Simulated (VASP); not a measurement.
VASP runs on TlBr (space group Fm-3m) share one base input (LDA (Ceperley-Alder, Perdew-Zunger), plane waves, VASP's LDA PAW potentials (set 64)) and change the settings named in each case.

### KPOINTS
```
Automatic mesh
0
Gamma
6 6 6
0 0 0
```

INCAR:
```
! general
SYSTEM =TlBr
PREC   =Accurate
ENCUT  =300
LREAL  =.False.
LASPH  =.True.

! electronic loop
EDIFF  =1E-6
NELM   =100
ALGO   =Normal
LMAXMIX=4

! smearing
ISMEAR =0
SIGMA  =0.01

! ions
ISIF   =2

! output
LWAVE  =.False.
LCHARG =.False.
```

### POSCAR
```
TlBr
1
    0.0000000000     3.3420400000     3.3420400000
    3.3420400000     0.0000000000     3.3420400000
    3.3420400000     3.3420400000     0.0000000000
Tl Br
1 1
Direct
  0.0000000000   0.0000000000   0.0000000000
  0.5000000000   0.5000000000   0.5000000000
```

POTCAR, in this order: Tl_d Br (LDA.64 set). Program: vasp_std.

```csv
change,E (eV/atom),P (GPa),gap on the mesh (eV)
base run,-3.2269,-2.51,1.93
"GGA = PS, POTCAR Tl_d Br (PBE.64 set)",-3.0123,-1.24,2.05
"GGA_COMPAT = .FALSE., LNONCOLLINEAR = .TRUE., LSORBIT = .TRUE., MAGMOM = 0.0 0.0 0.0 0.0 0.0 0.0, program vasp_ncl",-3.3397,-2.65,1.75
KPOINTS 4×4×4 Γ-centred mesh,-3.2252,-2.50,1.93
```
 Energies of different potentials or functionals have different zeros.

The structure comes from a computed database's TlBr entry (Fm-3m); how it stands against other phases isn't given here. The cell was not relaxed at this level.
